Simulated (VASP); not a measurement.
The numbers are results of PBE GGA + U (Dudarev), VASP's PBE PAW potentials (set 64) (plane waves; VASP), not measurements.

Input for VASP

File KPOINTS:
```
Automatic
0
gamma
  9 9 5
0 0 0
```

### POSCAR
```
MnAs
1
    1.8600000000    -3.2216140000     0.0000000000
    1.8600000000     3.2216140000     0.0000000000
    0.0000000000     0.0000000000     5.7000000000
Mn As
2 2
Direct
  0.0000000000   0.0000000000   0.5000000000
  0.0000000000   0.0000000000   0.0000000000
  0.3333330000   0.6666670000   0.2500000000
  0.6666670000   0.3333330000   0.7500000000
```

**INCAR**
```
SYSTEM = MnAs
PREC = Accurate
ENCUT = 400
EDIFF = 1E-6
NELM = 100
ALGO = Normal
LREAL = .FALSE.
LASPH = .TRUE.
ISMEAR = 1
SIGMA = 0.1
GGA = PE
LMAXMIX = 4
ISPIN = 2
MAGMOM = 3.6 3.6 0.0 0.0
LORBIT = 10
LWAVE = .FALSE.
LCHARG = .FALSE.
ISIF = 2
LDAU = .TRUE.
LDAUTYPE = 2
LDAUL = 2 -1
LDAUU = 8.0 0
LDAUJ = 0 0
LDAUPRINT = 1
```

POTCAR, in this order: Mn_pv As (PBE.64 set). Program: vasp_std.

What VASP printed:

OSZICAR:
```
       N       E                     dE             d eps       ncg     rms          rms(c)
DAV:   1     0.306955239567E+03    0.30696E+03   -0.17577E+04  4248   0.123E+03
DAV:   2     0.358290274562E+00   -0.30660E+03   -0.29405E+03  3844   0.366E+02
DAV:   3    -0.164666032904E+02   -0.16825E+02   -0.16405E+02  4354   0.932E+01
DAV:   4    -0.168155704326E+02   -0.34897E+00   -0.34751E+00  4146   0.126E+01
DAV:   5    -0.168201597352E+02   -0.45893E-02   -0.45869E-02  4286   0.168E+00    0.158E+01
DAV:   6    -0.203932091873E+02   -0.35730E+01   -0.30002E+01  3850   0.579E+01    0.213E+01
DAV:   7    -0.211284118098E+02   -0.73520E+00   -0.38284E+00  3904   0.178E+01    0.937E+00
DAV:   8    -0.210852179389E+02    0.43194E-01   -0.47588E-01  4446   0.735E+00    0.498E+00
DAV:   9    -0.210831117486E+02    0.21062E-02   -0.12674E-01  4126   0.337E+00    0.929E-01
DAV:  10    -0.210837645755E+02   -0.65283E-03   -0.40307E-02  4112   0.188E+00    0.403E-01
DAV:  11    -0.210849435945E+02   -0.11790E-02   -0.27143E-03  4302   0.376E-01    0.108E-01
DAV:  12    -0.210849561564E+02   -0.12562E-04   -0.30404E-04  4020   0.198E-01    0.453E-02
DAV:  13    -0.210849640914E+02   -0.79350E-05   -0.99828E-05  4260   0.516E-02    0.335E-02
DAV:  14    -0.210849689988E+02   -0.49074E-05   -0.97006E-06  4308   0.290E-02    0.150E-02
DAV:  15    -0.210849673559E+02    0.16429E-05   -0.39964E-06  3682   0.190E-02    0.666E-03
DAV:  16    -0.210849675604E+02   -0.20450E-06   -0.10028E-06  2082   0.869E-03
   1 F= -.21084968E+02 E0= -.21084787E+02  d E =-.542857E-03  mag=     8.0942
```

File OUTCAR:
```
------------------------ aborting loop because EDIFF is reached ----------------------------------------
  FORCE on cell =-STRESS in cart. coord.  units (eV):
  Direction    XX          YY          ZZ          XY          YZ          ZX
  --------------------------------------------------------------------------------------
  Total        7.6362886      7.6362862      9.2678552      0.0000000     -0.0000000     -0.0000000
  in kB      179.1024858    179.1024300    217.3694581      0.0000000     -0.0000000     -0.0000000
  external PRESSURE =     191.8581246 kB  Pullay stress =       0.0000000 kB
  volume of cell :       68.31
      direct lattice vectors                 reciprocal lattice vectors
     1.860000000 -3.221614000  0.000000000     0.268817204 -0.155201709  0.000000000
     1.860000000  3.221614000  0.000000000     0.268817204  0.155201709  0.000000000
     0.000000000  0.000000000  5.700000000     0.000000000  0.000000000  0.175438596
 POSITION                                       TOTAL-FORCE (eV/Angst)
 -----------------------------------------------------------------------------------
      0.00000      0.00000      2.85000         0.000000     -0.000000     -0.000000
      0.00000      0.00000      0.00000        -0.000000     -0.000000     -0.000000
      1.86000      1.07387      1.42500         0.000000      0.000000      0.000000
      1.86000     -1.07387      4.27500         0.000000     -0.000000     -0.000000
 -----------------------------------------------------------------------------------
    total drift:                               -0.000000     -0.000000     -0.000000
  FREE ENERGIE OF THE ION-ELECTRON SYSTEM (eV)
  ---------------------------------------------------
  free  energy   TOTEN  =       -21.0849675604 eV

  energy  without entropy=      -21.0844247034  energy(sigma->0) =      -21.08478661

 total charge

# of ion       s       p       d       tot
------------------------------------------
    1        0.299   6.274   4.930  11.503
    2        0.299   6.274   4.930  11.503
    3        1.244   1.610   0.034   2.888
    4        1.244   1.610   0.034   2.888
--------------------------------------------------
tot          3.086  15.768   9.927  28.781

 magnetization (x)

# of ion       s       p       d       tot
------------------------------------------
    1        0.046   0.032   4.359   4.437
    2        0.046   0.032   4.359   4.437
    3        0.009  -0.337   0.008  -0.320
    4        0.009  -0.337   0.008  -0.320
--------------------------------------------------
tot          0.110  -0.611   8.733   8.232
```
(Selected blocks of OUTCAR.)

The moments were started parallel, and other spin orders were not tried in this run.

The compound is MnAs in the NiAs type structure. The cell was not relaxed at this level. The run is one of a series of settings (LDAU = .TRUE., LDAUJ = 0 0, LDAUL = 2 -1, LDAUTYPE = 2, LDAUU = 8.0 0 against the base run), some of them coarse on purpose.
